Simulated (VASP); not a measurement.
# NdN (Pm-3m) in VASP: single point with PBE

Aim: the single point of NdN with PBE.

Everything below comes from runs of VASP 6.6.1. Logs are shortened: lines on timing, memory, paths and dates and some standing lists are left out, and cuts for length are marked.

## Step 1: The cell of the first run

It takes space group Pm-3m (No. 221, cubic). Conventional cell: a = 3.047 Å, b = 3.047 Å, c = 3.047 Å, α = 90.00°, β = 90.00°, γ = 90.00°. Nd (site symmetry m-3m) has 8 N at 2.64 Å and 6 Nd at 3.05 Å within 3.5 Å. Within 3.5 Å of N (site symmetry m-3m) lie 8 Nd at 2.64 Å and 6 N at 3.05 Å.

## Step 2: Single point, PBE, collinear spin, ferromagnetic start

File INCAR:

```
  PREC = Accurate
  ENCUT = 600
  EDIFF = 1E-6
  ISMEAR = -1
  SIGMA = 0.05
  LREAL = False
  LASPH = True
  NELM = 200
  ALGO = Normal
  ISIF = 2
  LWAVE = False
  LCHARG = False
  ISPIN = 2
  MAGMOM = 4.5 0
  LORBIT = 11
  LMAXMIX = 6
  GGA = PE
  NBANDS = 20
  GGA_COMPAT = False
```

File KPOINTS:

```
regular mesh
0
Gamma
  9 9 9
```

File POSCAR:

```
NdN
1.0
    3.0474817800      0.0000000000      0.0000000000
    0.0000000000      3.0474817800      0.0000000000
    0.0000000000      0.0000000000      3.0474817800
Nd N
1 1
Direct
    0.0000000000      0.0000000000      0.0000000000
    0.5000000000      0.5000000000      0.5000000000
```

Potentials or basis: VASP PAW PBE potentials, release 64 (Nd, N).

The run is started by

```bash
> cat potpaw_PBE.64/Nd/POTCAR potpaw_PBE.64/N/POTCAR > POTCAR
> mpirun -np 1 vasp_std > vasp.out
```

OUTCAR:

```text
PREC = Accurate
   ENCUT = 600
   EDIFF = 1E-6
   ISMEAR = -1
   LREAL = False
   LASPH = True
   NELM = 200
   ISIF = 2
   ISPIN = 2
   LORBIT = 11
   GGA = PE

 ion  position               nearest neighbor table
   1  0.000  0.000  0.000-   2 2.64   2 2.64   2 2.64   2 2.64   2 2.64   2 2.64   2 2.64   2 2.64

   2  0.500  0.500  0.500-   1 2.64   1 2.64   1 2.64   1 2.64   1 2.64   1 2.64   1 2.64   1 2.64

  LATTYP: Found a simple cubic cell.
 ALAT       =     3.0474817800

  Lattice vectors:

 A1 = (   3.0474817800,   0.0000000000,   0.0000000000)
 A2 = (   0.0000000000,   3.0474817800,   0.0000000000)
 A3 = (   0.0000000000,   0.0000000000,   3.0474817800)

Analysis of symmetry for initial positions (statically):
=====================================================================
 Subroutine PRICEL returns:
 Original cell was already a primitive cell.

 Routine SETGRP: Setting up the symmetry group for a
 simple cubic supercell.

 Subroutine GETGRP returns: Found 48 space group operations
 (whereof 48 operations were pure point group operations)
 out of a pool of 48 trial point group operations.

The static configuration has the point symmetry O_h .

Analysis of symmetry for dynamics (positions and initial velocities):
=====================================================================
 Subroutine PRICEL returns:
 Original cell was already a primitive cell.

 Routine SETGRP: Setting up the symmetry group for a
 simple cubic supercell.

 Subroutine GETGRP returns: Found 48 space group operations
 (whereof 48 operations were pure point group operations)
 out of a pool of 48 trial point group operations.

The dynamic configuration has the point symmetry O_h .

Analysis of structural, dynamic, and magnetic symmetry:
=====================================================================
 Subroutine PRICEL returns:
 Original cell was already a primitive cell.

 Routine SETGRP: Setting up the symmetry group for a
 simple cubic supercell.

 Subroutine GETGRP returns: Found 48 space group operations
 (whereof 48 operations were pure point group operations)
 out of a pool of 48 trial point group operations.

The overall configuration has the point symmetry O_h .

 Subroutine INISYM returns: Found 48 space group operations
 (whereof 48 operations are pure point group operations),
 and found     1 'primitive' translations

----------------------------------------------------------------------------------------

                                     Primitive cell

  volume of cell :      28.3024

  direct lattice vectors                    reciprocal lattice vectors
     3.047481780  0.000000000  0.000000000     0.328139780  0.000000000  0.000000000
     0.000000000  3.047481780  0.000000000     0.000000000  0.328139780  0.000000000
     0.000000000  0.000000000  3.047481780     0.000000000  0.000000000  0.328139780

  length of vectors
     3.047481780  3.047481780  3.047481780     0.328139780  0.328139780  0.328139780

  position of ions in fractional coordinates (direct lattice)
     0.000000000  0.000000000  0.000000000
     0.500000000  0.500000000  0.500000000

  ion indices of the primitive-cell ions
   primitive index   ion index
                 1           1
                 2           2

----------------------------------------------------------------------------------------

 KPOINTS: regular mesh

Automatic generation of k-mesh.
 Grid dimensions read from file:
 generate k-points for:    9    9    9

 Generating k-lattice:

  Cartesian coordinates                     Fractional coordinates (reciprocal lattice)
     0.036459976  0.000000000  0.000000000     0.111111111  0.000000000  0.000000000
     0.000000000  0.036459976  0.000000000     0.000000000  0.111111111  0.000000000
     0.000000000  0.000000000  0.036459976     0.000000000  0.000000000  0.111111111

  Length of vectors
     0.036459976  0.036459976  0.036459976

  Shift w.r.t. Gamma in fractional coordinates (k-lattice)
     0.000000000  0.000000000  0.000000000

 Subroutine IBZKPT returns following result:
 ===========================================

 Found     35 irreducible k-points:

 Following reciprocal coordinates:
            Coordinates               Weight
  0.000000  0.000000  0.000000      1.000000
  0.111111  0.000000  0.000000      6.000000
  0.222222  0.000000  0.000000      6.000000
  0.333333  0.000000  0.000000      6.000000
  0.444444  0.000000  0.000000      6.000000
  0.111111  0.111111  0.000000     12.000000
[... 16 lines left out ...]
  0.333333  0.333333  0.111111     24.000000
  0.444444  0.333333  0.111111     48.000000
 [... further k-points ...]
   k-points           NKPTS =     35   k-points in BZ     NKDIM =     35   number of bands    NBANDS=     20
   number of dos      NEDOS =    301   number of ions     NIONS =      2
   total plane-waves  NPLWV =  13824
   dimension x,y,z NGX =    24 NGY =   24 NGZ =   24
   dimension x,y,z NGXF=    48 NGYF=   48 NGZF=   48
   ions per type =               1   1
   NGX,Y,Z   is equivalent  to a cutoff of  13.09, 13.09, 13.09 a.u.
   NGXF,Y,Z  is equivalent  to a cutoff of  26.18, 26.18, 26.18 a.u.
 SYSTEM =  unknown system
   PREC   = accura    normal or accurate (medium, high low for compatibility)
   ISTART =      0    job   : 0-new  1-cont  2-samecut
   ICHARG =      2    charge: 1-file 2-atom 10-const
   ISPIN  =      2    spin polarized calculation?
   LNONCOLLINEAR =      F non collinear calculations
   LSORBIT =      F    spin-orbit coupling
   LASPH  =      T    aspherical Exc in radial PAW
   ENCUT  =  600.0 eV  44.10 Ry    6.64 a.u.   6.09  6.09  6.09*2*pi/ulx,y,z
   NELM   =    200;   NELMIN=  2; NELMDL= -5     # of ELM steps
   EDIFF  = 0.1E-05   stopping-criterion for ELM
   LREAL  =      F    real-space projection
   EDIFFG = 0.1E-04   stopping-criterion for IOM
   NSW    =      0    number of steps for IOM
   IBRION =     -1    ionic relax: 0-MD 1-quasi-New 2-CG
   NFREE  =      0    steps in history (QN), initial steepest desc. (CG)
   ISIF   =      2    stress and relaxation
   ISYM   =      2    0-nonsym 1-usesym 2-fastsym
   POTIM  = 0.5000    time-step for ionic-motion
   TEBEG  =    0.0;   TEEND  =   0.0 temperature during run
   PSTRESS=    0.0 pullay stress
   NELECT =      19.0000    total number of electrons
   NUPDOWN=      -1.0000    fix difference up-down
   EMIN   =  10.00;   EMAX   =-10.00  energy-range for DOS
   EFERMI =   0.00;   METHOD = LEGACY
   ISMEAR =    -1;   SIGMA  =   0.05  broadening in eV -4-tet -1-fermi 0-gaus
   EFERMI_NEDOS =   21; number of points for ismear=-14 and -15
   IALGO  =     38    algorithm
   IMIX   =      4    mixing-type and parameters
     AMIX     =   0.40;   BMIX     =  1.00
     AMIX_MAG =   1.60;   BMIX_MAG =  1.00
  volume/ion in A,a.u.               =      14.15        95.50
  Fermi-wavevector in a.u.,A,eV,Ry     =   1.433458  2.708842 27.957269  2.054801
  Thomas-Fermi vector in A             =   2.552974
   LORBIT       =     11    0 simple, 1 ext, 2 COOP (PROOUT), +10 PAW based schemes
   GGA     = PE    functional components
   LHFCALC =     F    Hartree Fock is set to
   AEXX    =    0.0000 exact exchange contribution
   IVDW    =     0    specifies the selected vdW correction
   LEPSILON=     F    determine dielectric tensor
   LRPA    =     F    only Hartree local field effects (RPA)
 spin polarized calculation
  energy-cutoff  :      600.00
  volume of cell :       28.30
 maximum number of plane-waves:       956
   NGX = 13   NGY = 13   NGZ = 13

 number of electron      19.0000012 magnetization       2.9807699

 Free energy of the ion-electron system (eV)
  ---------------------------------------------------
  ext. energy  EPLUGINS =         0.00000000
  ---------------------------------------------------
  free energy    TOTEN  =       -16.43295782 eV

  energy without entropy =      -16.41731820  energy(sigma->0) =      -16.42513801

 E-fermi :   7.2868     XC(G=0): -12.2937

 val. band max:        7.2825197292   @ k =   0.3333   0.3333   0.0000
 cond. band min:       7.2961650166   @ k =   0.4444   0.1111   0.0000
 fundamental gap:      0.0136452873
 Fermi energy:         7.2868230952

 spin component 1

 k-point     1 :       0.0000    0.0000    0.0000
  band No.  band energies     occupation
      1     -30.1559      1.00000
      2     -10.0284      1.00000
      3     -10.0284      1.00000
      4     -10.0284      1.00000
      5      -6.0670      1.00000
      6       6.1481      1.00000
[... 12 lines left out ...]
     19      15.4476      0.00000
     20      15.4476      0.00000

 k-point     2 :       0.1111    0.0000    0.0000
  band No.  band energies     occupation
      1     -30.1175      1.00000
      2     -10.5173      1.00000
      3      -9.9912      1.00000
      4      -9.9912      1.00000
      5      -5.7362      1.00000
      6       5.7991      1.00000
[... 12 lines left out ...]
     19      15.3882      0.00000
     20      15.4022      0.00000

 k-point     3 :       0.2222    0.0000    0.0000
  band No.  band energies     occupation
      1     -30.0183      1.00000
      2     -11.5159      1.00000
      3      -9.8954      1.00000
      4      -9.8954      1.00000
      5      -5.0844      1.00000
      6       4.7688      1.00000
[... 12 lines left out ...]
     19      15.2911      0.00000
     20      15.2925      0.00000

 k-point     4 :       0.3333    0.0000    0.0000
  band No.  band energies     occupation
      1     -29.9018      1.00000
      2     -12.4365      1.00000
      3      -9.7831      1.00000
      4      -9.7831      1.00000
      5      -4.4611      1.00000
      6       3.6605      1.00000
[... 429 lines left out ...]
 k-point    23 :       0.3333    0.3333    0.1111
  band No.  band energies     occupation
      1     -29.6243      1.00000
      2     -11.9480      1.00000
      3     -11.6926      1.00000
      4      -9.9100      1.00000
      5      -4.8730      1.00000
      6       4.2207      1.00000
[... 12 lines left out ...]
     19      14.2487      0.00000
     20      14.5065      0.00000

 k-point    24 :       0.4444    0.3333    0.1111
  band No.  band energies     occupation
      1     -29.5502      1.00000
      2     -12.3195      1.00000
      3     -11.6358      1.00000
      4      -9.8345      1.00000
      5      -5.0812      1.00000
      6       4.3933      1.00000
[... 12 lines left out ...]
     19      13.6932      0.00000
     20      15.8473      0.00000

 [... further k-points ...]

 spin component 2

 k-point     1 :       0.0000    0.0000    0.0000
  band No.  band energies     occupation
      1     -28.7123      1.00000
      2      -8.8958      1.00000
      3      -8.8958      1.00000
      4      -8.8958      1.00000
      5      -6.4499      1.00000
      6       6.6169      1.00000
[... 12 lines left out ...]
     19      16.1177      0.00000
     20      16.1177      0.00000

 k-point     2 :       0.1111    0.0000    0.0000
  band No.  band energies     occupation
      1     -28.6714      1.00000
      2      -9.4979      1.00000
      3      -8.8544      1.00000
      4      -8.8544      1.00000
      5      -6.0203      1.00000
      6       5.9448      1.00000
[... 12 lines left out ...]
     19      16.0182      0.00000
     20      16.0729      0.00000

 k-point     3 :       0.2222    0.0000    0.0000
  band No.  band energies     occupation
      1     -28.5655      1.00000
      2     -10.5970      1.00000
      3      -8.7472      1.00000
      4      -8.7472      1.00000
      5      -5.3021      1.00000
      6       4.7867      1.00000
[... 12 lines left out ...]
     19      15.8235      0.00000
     20      15.8275      0.00000

 k-point     4 :       0.3333    0.0000    0.0000
  band No.  band energies     occupation
      1     -28.4406      1.00000
      2     -11.5608      1.00000
      3      -8.6210      1.00000
      4      -8.6210      1.00000
      5      -4.6747      1.00000
      6       3.6686      1.00000
[... 429 lines left out ...]
 k-point    23 :       0.3333    0.3333    0.1111
  band No.  band energies     occupation
      1     -28.1471      1.00000
      2     -10.9790      1.00000
      3     -10.5986      1.00000
      4      -8.7429      1.00000
      5      -5.1951      1.00000
      6       4.1530      1.00000
[... 12 lines left out ...]
     19      14.6674      0.00000
     20      15.4547      0.00000

 k-point    24 :       0.4444    0.3333    0.1111
  band No.  band energies     occupation
      1     -28.0684      1.00000
      2     -11.3122      1.00000
      3     -10.5412      1.00000
      4      -8.6569      1.00000
      5      -5.4637      1.00000
      6       4.3297      1.00000
[... 12 lines left out ...]
     19      14.0495      0.00000
     20      16.7995      0.00000

 [... further k-points ...]
[... 5 lines left out ...]
  --------------------------------------------------------------------------------------
  -------------------------------------------------------------------------------------
  Total        0.2730134      0.2730134      0.2730134      0.0000000      0.0000000      0.0000000
  in kB       15.4550754     15.4550754     15.4550754      0.0000000      0.0000000      0.0000000
  external PRESSURE =      15.4550754 kB  Pullay stress =       0.0000000 kB

 VOLUME and BASIS-vectors are now :
 -----------------------------------------------------------------------------
  energy-cutoff  :      600.00
  volume of cell :       28.30
      direct lattice vectors                 reciprocal lattice vectors
     3.047481780  0.000000000  0.000000000     0.328139780  0.000000000  0.000000000
     0.000000000  3.047481780  0.000000000     0.000000000  0.328139780  0.000000000
     0.000000000  0.000000000  3.047481780     0.000000000  0.000000000  0.328139780

 POSITION                                       TOTAL-FORCE (eV/Angst)
 -----------------------------------------------------------------------------------
      0.00000      0.00000      0.00000         0.000000      0.000000      0.000000
      1.52374      1.52374      1.52374         0.000000      0.000000      0.000000
 -----------------------------------------------------------------------------------
    total drift:                                0.000000      0.000000     -0.000000

  FREE ENERGIE OF THE ION-ELECTRON SYSTEM (eV)
  ---------------------------------------------------
  free  energy   TOTEN  =       -16.4329578232 eV

  energy  without entropy=      -16.4173181958  energy(sigma->0) =      -16.42513801

 total charge

# of ion       s       p       d       f       tot
--------------------------------------------------
    1        1.990   5.410   0.614   3.216  11.231
    2        1.256   2.326   0.000   0.000   3.583
--------------------------------------------------
tot          3.246   7.737   0.614   3.216  14.813

 magnetization (x)

# of ion       s       p       d       f       tot
--------------------------------------------------
    1       -0.007  -0.106   0.150   2.971   3.007
    2       -0.010  -0.276   0.000   0.000  -0.287
--------------------------------------------------
tot         -0.018  -0.382   0.150   2.971   2.721
```

It took 46 s on 1 thread of Intel Xeon 8481C, shared host; peak memory 0.19 GiB.

Results:

```yaml
Free_energy: -16.4330 eV
Pressure: 1.5 GPa
Band_gap_on_the_k_mesh: zero (filled and empty bands overlap)
Net_moment: 2.98 μB per cell
Site_moments: Nd +3.01; N -0.29 μB
Valence_electrons_inside_the_program's_atomic_spheres: Nd 11.23; N 3.58
```

Levels at points of the mesh, in eV from the Fermi level:
Spin up:
| k point | band 7 | band 8 | band 9 | band 10 | band 11 | band 12 | band 13 | band 14 | band 15 | band 16 |
| --- | --- | --- | --- | --- | --- | --- | --- | --- | --- | --- |
| (0.00, 0.00, 0.00) | -1.14 | -1.02 | -1.02 | -1.02 | -0.24 | 0.28 | 0.28 | 0.28 | 1.17 | 1.17 |
Spin down:
| k point | band 4 | band 5 | band 6 | band 7 | band 8 | band 9 | band 10 | band 11 | band 12 | band 13 |
| --- | --- | --- | --- | --- | --- | --- | --- | --- | --- | --- |
| (0.00, 0.00, 0.00) | -16.18 | -13.74 | -0.67 | -0.67 | -0.67 | -0.19 | -0.19 | 1.69 | 1.69 | 1.69 |

Caveat: the magnetic or orbital state may not be the lowest; spin-orbit coupling is left out, which moves the levels of the heavy elements; semilocal functionals describe open f shells poorly, which spoils levels, moments and volumes. With open d or f shells a metallic result of PBE can be an artefact of self-interaction; +U or a hybrid may open a gap.
